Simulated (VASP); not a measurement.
Calculation: PBE GGA, VASP's PBE PAW potentials (set 64) (plane waves; VASP).

A VASP calculation is set up with these files.

File KPOINTS:
```
Automatic mesh
0
Gamma
10 10 10
0 0 0
```

### POSCAR
```
Ge
1.0
  0.0000000000   2.8918488804   2.8918488804
  2.8918488804   0.0000000000   2.8918488804
  2.8918488804   2.8918488804   0.0000000000
Ge
2
Cart
  0.0000000000   0.0000000000   0.0000000000
  1.4459244402   1.4459244402   1.4459244402
```

### INCAR
```
SYSTEM = Ge
PREC = Accurate
ENCUT = 480
EDIFF = 1E-6
NELM = 100
ALGO = Normal
LREAL = .FALSE.
LASPH = .TRUE.
ISMEAR = 1
SIGMA = 0.1
GGA = PE
LMAXMIX = 4
LWAVE = .FALSE.
LCHARG = .FALSE.
IBRION = 2
ISIF = 3
NSW = 60
EDIFFG = -0.01
```

POTCAR, in this order: Ge (PBE.64 set). Program: vasp_std.

**Question.** Predict the energy per atom (σ→0), band gap (on the k-mesh).

**Answer.** 
```yaml
energy per atom (σ→0): -4.493 eV/atom
band gap (on the k-mesh): none (metal, semimetal or under 0.01 eV)
```

### OSZICAR
```
...
DAV:   5    -0.905397981601E+01   -0.87881E-06   -0.87905E-06   904   0.146E-02    0.282E+00
DAV:   6    -0.900734707228E+01    0.46633E-01   -0.25033E-02   880   0.946E-01    0.173E+00
DAV:   7    -0.898483387625E+01    0.22513E-01   -0.54408E-02   896   0.147E+00    0.108E-01
DAV:   8    -0.898594111955E+01   -0.11072E-02   -0.14883E-03   824   0.241E-01    0.270E-02
DAV:   9    -0.898610233620E+01   -0.16122E-03   -0.17323E-04  1048   0.935E-02    0.161E-02
DAV:  10    -0.898611003739E+01   -0.77012E-05   -0.29019E-05   792   0.401E-02    0.557E-03
DAV:  11    -0.898611030865E+01   -0.27125E-06   -0.43386E-07   864   0.449E-03
   1 F= -.89861103E+01 E0= -.89861409E+01  d E =-.898611E+01
```

The compound is Ge in the diamond structure. It was relaxed first, which changed the volume by +7 %. The start is the result of an earlier pass.
